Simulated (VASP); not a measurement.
OSZICAR of a VASP run on BaF2 (fluorite):

**OSZICAR**
```
       N       E                     dE             d eps       ncg     rms          rms(c)
DAV:   1     0.159373466766E+03    0.15937E+03   -0.13329E+04  2176   0.140E+03
DAV:   2    -0.125252552147E+02   -0.17190E+03   -0.16902E+03  2784   0.294E+02
DAV:   3    -0.187297734886E+02   -0.62045E+01   -0.61976E+01  2888   0.651E+01
DAV:   4    -0.188293529585E+02   -0.99579E-01   -0.99558E-01  2768   0.723E+00
DAV:   5    -0.188328493582E+02   -0.34964E-02   -0.34964E-02  3056   0.916E-01    0.877E+00
DAV:   6    -0.170401646694E+02    0.17927E+01   -0.96947E+00  2176   0.257E+01    0.450E+00
DAV:   7    -0.170455214135E+02   -0.53567E-02   -0.40664E-01  2720   0.566E+00    0.232E+00
DAV:   8    -0.170639086336E+02   -0.18387E-01   -0.61320E-02  2424   0.298E+00    0.317E-01
DAV:   9    -0.170711428111E+02   -0.72342E-02   -0.18567E-02  2576   0.996E-01    0.147E-01
DAV:  10    -0.170736510274E+02   -0.25082E-02   -0.40620E-03  2176   0.479E-01    0.467E-02
DAV:  11    -0.170736635719E+02   -0.12544E-04   -0.45088E-04  3048   0.171E-01    0.265E-02
DAV:  12    -0.170736691936E+02   -0.56217E-05   -0.95260E-05  2192   0.742E-02    0.289E-03
DAV:  13    -0.170736699929E+02   -0.79924E-06   -0.29255E-06  2896   0.121E-02
   1 F= -.17073670E+02 E0= -.17073670E+02  d E =-.804218E-15
```

Which electronic solver shows in the log?

It is blocked Davidson (ALGO = Normal, or the opening steps of other solvers). The INCAR had ALGO = Normal.

Can the final energy be trusted as converged?

Self-consistency was reached. It stopped with EDIFF = 1E-6, NELM = 100 (PBE GGA, plane waves, VASP's PBE PAW potentials (set 64)).

The compound is BaF2 in the fluorite structure. The cell is strained from cubic to face-centred orthorhombic (b/a = 1.014, c/a = 1.023) and was not relaxed at this level, and atoms are displaced from their ideal sites.
